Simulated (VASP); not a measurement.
Level of theory: PBE GGA, VASP's PBE PAW potentials (set 64) (plane waves; VASP).

A VASP calculation is set up with these files.

File KPOINTS:
```
Automatic mesh
0
Gamma
3 3 3
0 0 0
```

File POSCAR:
```
KZnI3
5.4231050
  1.0000000000   0.0000000000   0.0000000000
  0.0000000000   1.0000000000   0.0000000000
  0.0000000000   0.0000000000   1.0000000000
K Zn I
1 1 3
Cartesian
  0.0000000000   0.0000000000   0.0000000000
  0.5000000000   0.5000000000   0.5000000000
  0.0000000000   0.5000000000   0.5000000000
  0.5000000000   0.5000000000   0.0000000000
  0.5000000000   0.0000000000   0.5000000000
```

### INCAR
```
GGA = PE   # PBE
ISIF = 2   # forces and stress, cell fixed
LREAL = F
ALGO = Normal
ISMEAR = -1   # Fermi-Dirac
SYSTEM = KZnI3
LMAXMIX = 4
LASPH = T   # aspherical one-centre terms
ENCUT = 300   # plane-wave cut-off (eV)
LCHARG = F
EDIFF = 1E-6
LWAVE = F
NELM = 100   # most electronic steps
SIGMA = 0.1   # width (eV)
PREC = Accurate
```

POTCAR, in this order: K_sv Zn I (PBE.64 set). Program: vasp_std.

At this cut-off the stress carries a Pulay error, which pulls relaxed volumes low. Unless said otherwise, spin-orbit coupling is left out, though it shifts the bands of the heavy elements here.

**Question.** Estimate the energy per atom (σ→0), pressure, band gap (on the k-mesh).

**Answer.** 
```
Quantity                                                     Value
------------------------  ----------------------------------------
energy per atom (σ→0)                               -2.030 eV/atom
band gap (on the k-mesh)  none (metal, semimetal or under 0.01 eV)
pressure                                                  5.75 GPa
```

### OSZICAR
```
...
DAV:   8    -0.101679272989E+02   -0.31322E-02   -0.22333E-02   248   0.998E-01    0.635E-01
DAV:   9    -0.101673621170E+02    0.56518E-03   -0.45914E-03   254   0.609E-01    0.126E-01
DAV:  10    -0.101674139582E+02   -0.51841E-04   -0.68842E-04   272   0.349E-01    0.311E-02
DAV:  11    -0.101674430296E+02   -0.29071E-04   -0.15089E-04   255   0.127E-01    0.165E-02
DAV:  12    -0.101674503192E+02   -0.72896E-05   -0.35870E-05   239   0.374E-02    0.632E-03
DAV:  13    -0.101674487477E+02    0.15715E-05   -0.68551E-06   279   0.328E-02    0.182E-03
DAV:  14    -0.101674486269E+02    0.12085E-06   -0.93736E-07   191   0.654E-03
   1 F= -.10167449E+02 E0= -.10150537E+02  d E =-.338226E-01
```

The structure was generated: KZnI3 was put into an ordered model structure, which need not be its known phase. The cell was not relaxed at this level. The k-mesh is coarse (spacing up to 0.39 per Å, 2π included), so the numbers may not be converged in it.
